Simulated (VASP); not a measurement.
CaO (rock salt) is relaxed at rising pressure, each step from the one before. Symmetry mostly holds the structure type, and other phases were not tried. The k-mesh is the same at every pressure.

Data:

```cif
data_CaO
_chemical_formula_sum 'Ca1 O1'
_space_group_name_H-M_alt 'P 1'
_space_group_IT_number 1
_cell_length_a 3.33723
_cell_length_b 3.33723
_cell_length_c 3.33723
_cell_angle_alpha 60.000
_cell_angle_beta 60.000
_cell_angle_gamma 60.000
loop_
_space_group_symop_operation_xyz
  'x, y, z'
loop_
_atom_site_label
_atom_site_type_symbol
_atom_site_fract_x
_atom_site_fract_y
_atom_site_fract_z
_atom_site_occupancy
Ca1 Ca 0.00000 0.00000 0.00000 1
O1 O 0.50000 0.50000 0.50000 1
```

Level of theory: LDA (Ceperley-Alder, Perdew-Zunger), VASP's LDA PAW potentials (set 64) (plane waves; VASP). Run with 620 eV cut-off, 10×10×10 Γ-centred mesh, Gaussian smearing of 0.050 eV, potentials Ca_sv O.

| P (GPa) | V (Å³/atom) | H − H(0) (eV/atom) | space group | gap on the mesh (eV) | k-mesh |
|---|---|---|---|---|---|
| 0 | 13.14 | 0.000 | Fm-3m | 3.43 | 10×10×10 |
| 5 | 12.66 | 0.403 | Fm-3m | 3.39 | 10×10×10 |
| 10 | 12.28 | 0.793 | Fm-3m | 3.36 | 10×10×10 |
| 20 | 11.66 | 1.540 | Fm-3m | 3.29 | 10×10×10 |
| 30 | 11.16 | 2.252 | Fm-3m | 3.22 | 10×10×10 |
| 45 | 10.57 | 3.270 | Fm-3m | 3.12 | 10×10×10 |

Pressures at which the relaxation failed are left out.

The compound is CaO in the rock salt structure.
